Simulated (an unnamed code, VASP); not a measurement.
# Cross-check of CdInPSe between VASP and the unnamed code

Wanted: the spread between two codes on one cell, functional and k mesh. The cell is generated by rule, not measured, and may not be a known phase. The cell is taken from a series of runs on this material, whose earlier steps may have relaxed, scaled, displaced or heated it; both programs get it as it stands.

Main program and level: unnamed code; plane waves, with VASP 6.6.1 beside it; PBEsol.

**1. The starting structure**

It takes space group Pmm2 (No. 25, orthorhombic). The conventional cell has a = 4.204 Å, b = 4.264 Å, c = 11.986 Å, α = 90.00°, β = 90.00°, γ = 90.00°. Nearest to Cd lie 2 P at 2.51 Å and 2 Se at 2.69 Å. Cd has 4 Se at 2.58 to 2.68 Å nearest. Nearest to In lie 2 P at 2.51 Å and 2 Se at 2.68 Å. Nearest to In lie 4 P at 2.52 to 2.60 Å. Nearest to P lie 4 In at 2.51 to 2.60 Å. P has 2 Cd at 2.51 Å and 2 In at 2.52 Å nearest. Farther neighbours and most contacts between anions are not listed.

**2. The unnamed code: relaxation of cell and atoms, PBEsol, pair 1**

The unnamed code runs on its default PAW (the set named soft_2) files.

The relaxed volume is the usual yardstick between codes: in a stiff, nearly cubic crystal its relative difference is about their pressure difference at one cell divided by the bulk modulus.

input.yaml

```yaml
crystal:
  lattice:
    - [2.9727706576, 2.9727706576, 0.0]
    - [-3.0151201571, 3.0151201571, 0.0]
    - [0.0, 0.0, 11.9861707295]
  atoms:
    - { symbol: Cd, position: [0.0, 0.0, 0.4814547649] }
    - { symbol: Cd, position: [0.5, 0.5, 0.7426848114] }
    - { symbol: In, position: [0.0, 0.0, 0.0159574875] }
    - { symbol: In, position: [0.5, 0.5, 0.2556283108] }
    - { symbol: P, position: [0.5, 0.0, 0.1307891825] }
    - { symbol: P, position: [0.0, 0.5, 0.3713819843] }
    - { symbol: Se, position: [0.5, 0.0, 0.6209375063] }
    - { symbol: Se, position: [0.0, 0.5, 0.8811659524] }
kpoints:
  mp_grid: { grid: [8, 8, 4] }
hamiltonian:
  xc: pbesol
scf:
  occupations: { method: gaussian, width: 0.01 }
output:
  forces: true
  stress: true
  eigenvalues: true
  write_density: true
  write_potential: true
  elf: true
  volumetric_format: npy
relax:
  adjacent_minimum: "off"
  f_tol: 0.005
  max_steps: 80
  cell: { stress_tol: 0.05 }
```

Launch:

```
> dft run input.yaml --threads 4 --pin off --max-ram 14336MiB --backend cpu --events-out ev --progress --plain --runs-dir out
```

Numbers of over 12 decimals in the logs are rounded to 6 here.

Log:

```text
Engine: dft, aarch64-unknown-linux-gnu
Pseudopotentials: kind: paw
Pseudopotential: Cd, paw, valence charge 20, recommended cutoff 420 eV (normal), Cd.paw
Pseudopotential: In, paw, valence charge 13, recommended cutoff 420 eV (normal), In.paw
Pseudopotential: P, paw, valence charge 5, recommended cutoff 420 eV (normal), P.paw
Pseudopotential: Se, paw, valence charge 16, recommended cutoff 420 eV (normal), Se.paw
Functional definition: PBEsol
  exchange = pbesol_x
  correlation = pbesol_c
Crystal: 8 atoms, lattice volume = 214.870 Å³
Basis set: ecut = 420 eV, 4181 PW (Γ), exchange–correlation on 60×60×162 points (8 copies of the dense FFT grid, shifted against one another)
Bands: 65, of which v1, the nominal top of the filled ones, is band 54 counted from 1 (53 counted from 0)
Symmetry: 4 space group operations
Space group: Pmm2 (ITA 25), of the structure as read, at distance tolerance 6.0e-5 Å
k-points: 75 of 256 (time reversal used)
Non-local potential: Cd, projectors of the file, l = 0: 3, l = 1: 2, l = 2: 2, l = 3: 1
Non-local potential: In, projectors of the file, l = 0: 2, l = 1: 2, l = 2: 2, l = 3: 2
Non-local potential: P, projectors of the file, l = 0: 2, l = 1: 2, l = 2: 2
Non-local potential: Se, projectors of the file, l = 0: 2, l = 1: 2, l = 2: 3, l = 3: 1
PAW form: soft (Blöchl's): semilocal exchange-correlation on the pseudo side does not see the compensation charge
PAW frozen core: Cd, regenerated for the run's functional, and the local potential with it (the file was generated under x = pbe(κ = 0.804, μ = 0.219515), c = pbe(β = 0.066725))
PAW frozen core: In, regenerated for the run's functional, and the local potential with it (the file was generated under x = pbe(κ = 0.804, μ = 0.219515), c = pbe(β = 0.066725))
PAW frozen core: P, regenerated for the run's functional, and the local potential with it (the file was generated under x = pbe(κ = 0.804, μ = 0.219515), c = pbe(β = 0.066725))
PAW frozen core: Se, regenerated for the run's functional, and the local potential with it (the file was generated under x = pbe(κ = 0.804, μ = 0.219515), c = pbe(β = 0.066725))
PAW one-centre angular grid: Cd, 590 points (default); XC on 64 Gauss nodes
PAW one-centre angular grid: In, 590 points (default); XC on 64 Gauss nodes
PAW one-centre angular grid: P, 110 points (default); XC on 64 Gauss nodes
PAW one-centre angular grid: Se, 590 points (default); XC on 64 Gauss nodes
Initial density: superposition of atomic densities (neutral atoms: chi_scale 0, normalization atom), corrected by the library's trained network
Initial wavefunctions: pseudopotential atomic-orbital guess
Functional: x = pbesol(κ = 0.804, μ = 0.123457), c = pbesol(β = 0.046)
SCF iter   1: F=—  HF=-39750.228073 eV  |F-HF|=—  |Δ(HF+E_count)|=         —  Δρ=4.89e-3  dr2=8.24e-2  ethr=1.77e-3  ⟨swp⟩=7.4  Hψ=18934  notcnv=0  defer=5
preconditioner: auto → LDOS  [insulator: Δε(μ)=0.632 eV  Ē_g=12.350 eV  σ=0.010 eV  W_gap=0.53  n_scr=56 (ndim 8)  ℏωp=21.5 eV  f_vac=0.112  D(μ)=1.11/eV (n_scr^D=2)  ε∞_Penn≈4.0  β→1.0]
SCF iter   2: F=—  HF=-39750.222318 eV  |F-HF|=—  |Δ(HF+E_count)|=   5.75e-3  Δρ=4.47e-3  dr2=5.65e-2  ethr=7.63e-5  ⟨swp⟩=3.2  Hψ=10922  notcnv=0  defer=404
preconditioner: auto → Resta (q_TF=auto, 2.433 Å⁻¹)  ε∞=4.0  [insulator: Δε(μ)=0.095 eV  Ē_g=12.420 eV  σ=0.010 eV  W_gap=1.00  n_scr=56 (ndim 8)  ℏωp=21.5 eV  f_vac=0.100  D(μ)=0.00/eV (n_scr^D=0)  ε∞_Penn≈4.0  β→0.5]
SCF iter   3: F=—  HF=-39750.203227 eV  |F-HF|=—  |Δ(HF+E_count)|=   1.91e-2  Δρ=5.30e-4  dr2=7.14e-4  ethr=5.23e-5  ⟨swp⟩=3.8  Hψ=9437  notcnv=0  defer=404
SCF iter   4: F=—  HF=-39750.203304 eV  |F-HF|=—  |Δ(HF+E_count)|=   7.64e-5  Δρ=2.00e-4  dr2=1.06e-4  ethr=6.61e-7  ⟨swp⟩=2.1  Hψ=5973  notcnv=0  defer=404
SCF iter   5: F=—  HF=-39750.203349 eV  |F-HF|=—  |Δ(HF+E_count)|=   4.46e-5  Δρ=6.44e-5  dr2=1.53e-5  ethr=9.78e-8  ⟨swp⟩=2.0  Hψ=7556  notcnv=0  defer=404
SCF iter   6: F=—  HF=-39750.203403 eV  |F-HF|=—  |Δ(HF+E_count)|=   5.47e-5  Δρ=2.33e-5  dr2=1.66e-6  ethr=1.42e-8  ⟨swp⟩=2.0  Hψ=8178  notcnv=0  defer=404
SCF iter   7: F=—  HF=-39750.203405 eV  |F-HF|=—  |Δ(HF+E_count)|=   1.54e-6  Δρ=1.03e-5  dr2=2.48e-7  ethr=1.54e-9  ⟨swp⟩=2.4  Hψ=8031  notcnv=0  defer=404
SCF iter   8: F=-39750.203405 eV  HF=-39750.203405 eV  |F-HF|=1.35e-8  |Δ(HF+E_count)|=   2.28e-7  Δρ=2.22e-6  dr2=1.47e-8  ethr=9.26e-11  ⟨swp⟩=17.0  Hψ=36573  notcnv=0
SCF 1 converged in 8 iterations: F = -39750.203405 eV  dr2 = 1.47e-8
  greatest PAW one-centre occupation: 1.000 electrons in one spin orbital (limit 2), on the Cd atom at site 0 (counted from 0), in its partial waves of l = 0
[...]
SCF 2 converged in 5 iterations: F = -39750.203597 eV  dr2 = 2.54e-8
relax step   2: F+E_penalty+E_count = -39750.20359748 eV  Δ(F+E_penalty+E_count) = -1.925e-4 eV  max|allowed force component| = 9.720e-3 eV/Å  Δτ_max = 0.0050 Å  P = +0.002 GPa  Ω = 214.765 Å³  energy of the carried Pulay correction = +2.002e-5 eV  (5 SCF iters, dr2 threshold 8.95e-8 eV, accepted)
[...]
relax step   3: F+E_penalty+E_count = -39750.20361493 eV  Δ(F+E_penalty+E_count) = -1.745e-5 eV  max|allowed force component| = 3.839e-3 eV/Å  Δτ_max = 0.0015 Å  P = +0.007 GPa  Ω = 214.741 Å³  energy of the carried Pulay correction = +2.451e-5 eV  (5 SCF iters, dr2 threshold 5.90e-9 eV, accepted)
[...]
relax step   4: F+E_penalty+E_count = -39750.20359307 eV  Δ(F+E_penalty+E_count) = +2.186e-5 eV  max|allowed force component| = 3.838e-3 eV/Å  Δτ_max = 0.0000 Å  P = +0.007 GPa  Ω = 214.741 Å³  stress off target by 7.95e-3 GPa  SCF on the basis re-selected at this cell (its energy is not comparable with the rows above)  (5 SCF iters)
basis re-selected at this cell: Δ(F+E_penalty+E_count) = +2.186e-5 eV, ΔP = -0.000 GPa vs the last step (what re-selecting the basis moved, of the pressure what is left beyond the Pulay correction that the steps carried, after the strain that the cell walked since its last selection, with what the two solves' SCF thresholds leave and, on support functions, any second-order correction that the steps lacked; it is no m [...]
SCF converged after 5 iterations
Free energy (F): -39750.203593 eV
Harris-Foulkes:  -39750.203593 eV  (|F-HF|=4.37e-11)
Internal energy: -39750.203593 eV  (E = F + TS)
E sigma→0 (E₀):  -39750.203593 eV
Fermi energy:    7.456985 eV
--- Per-component energies (eV) ---
  E_band       = -1921.570391
  E_kinetic    = 1872.857621
  E_local      = -18059.669393  (includes V_loc(G=0)·N_el)
  E_nonlocal   = -307.255561
  E_hartree    = 8397.872916
  E_xc         = -1105.121822
  E_vxc        = -957.678082  (∫ρ·V_xc dr)
  E_paw        = -21040.583124  (= ΣΔE_a)
  E_vpaw       = -1265.569633  (= ΣTr[D̂ρ^β])
  E_aug_tail   = -0.001119  (compensation charges beyond the density's cutoff)
  E_ewald      = -9511.567929
  E_core_change = 3.264817  (= ΣΔE_core)
  E_smearing   = -0.000000  (= −TS)
  E_closure    = -0.000000  (closes the sum)
  Σ components = -39750.203593   (vs F -39750.203593, Δ=0.00e0)
--- Forces (eV/Å), atoms counted from 1 ---
  atom   1  Cd     0.00000000    -0.00000000     0.00104345
  atom   2  Cd     0.00000000     0.00000000     0.00024338
  atom   3  In     0.00000000    -0.00000000     0.00326711
  atom   4  In     0.00000000     0.00000000    -0.00174606
  atom   5  P     -0.00000000     0.00000000     0.00124768
  atom   6  P      0.00000000     0.00000000    -0.00155358
  atom   7  Se     0.00000000     0.00000000     0.00133715
  atom   8  Se     0.00000000     0.00000000    -0.00383780
  max |Σ_I F_I| component: 1.33e-6 eV/Å
--- Stress (GPa, compression-positive) ---
        0.007069      -0.000879      -0.000000
       -0.000879       0.007069       0.000000
       -0.000000       0.000000       0.007206
  P = ⅓ Tr σ = 0.0071 GPa (0.071 kbar)
--- Band table (eV; the first three rows and the last of 75) ---
  k-point 0: bands = [... 50 lower, 5.9744, 7.0351, 7.0723, 7.4242, 7.4898, 9.0292, 9.3095, 10.1230, ... 7 higher]
  k-point 1: bands = [... 50 lower, 6.2479, 6.4018, 6.9765, 7.3618, 8.1116, 9.0363, 9.2779, 9.8339, ... 7 higher]
  k-point 2: bands = [... 50 lower, 6.2159, 6.4832, 6.8219, 7.2921, 8.6741, 9.0018, 9.1515, 9.5588, ... 7 higher]
  k-point 74: bands = [... 50 lower, 4.8743, 4.9304, 5.3568, 5.4175, 9.5082, 9.8267, 10.0120, 10.4068, ... 7 higher]
--- Relaxed structure (3 steps of the walk, 3 accepted, 1 SCFs on fresh bases) ---
  F+E_penalty+E_count = -39750.20359307 eV   max|allowed force component| = 3.838e-3 eV/Å   (the final SCF, on the basis selected at the relaxed cell)
  cell:  # Å, volume = 214.7414 Å³
    - [2.969986, 2.969986, 0]
    - [-3.014686, 3.014686, 0]
    - [0, 0, 11.991936]
  atoms:
    - { symbol: Cd, position: [0, 0, 0.481180] }
    - { symbol: Cd, position: [0.5, 0.5, 0.742408] }
    - { symbol: In, position: [0, 0, 0.015927] }
    - { symbol: In, position: [0.5, 0.5, 0.255564] }
    - { symbol: P, position: [0.5, 0, 0.130851] }
    - { symbol: P, position: [0, 0.500000, 0.371535] }
    - { symbol: Se, position: [0.5, 0, 0.621231] }
    - { symbol: Se, position: [0, 0.500000, 0.881304] }
```

The job ended after 2 min (4 threads of Arm Neoverse V1, shared host; peak memory 1 GiB).

In the SCF lines HF is the Harris–Foulkes energy and dr2 the Hartree energy of the density residual, in eV; the loop may stop once dr2 is under the threshold and the program's other checks hold. Hψ counts applications of the Hamiltonian.

[end of part 1 of 2]

[Lines on the potential files, build, host, timing and source positions are cut from VASP's logs without a mark.]

[Logs are printed without paths, hosts, clocks, repeated set-up lines and the standing remarks that a program may print on its own settings, such as how far it seeks lower states.]

[Hosts, paths, dates, database ids (printed as entryN), source tags and the programs' standing remarks are cut or masked in the printed files.]

[VASP runs that did not converge can be left out without a line of their own.]
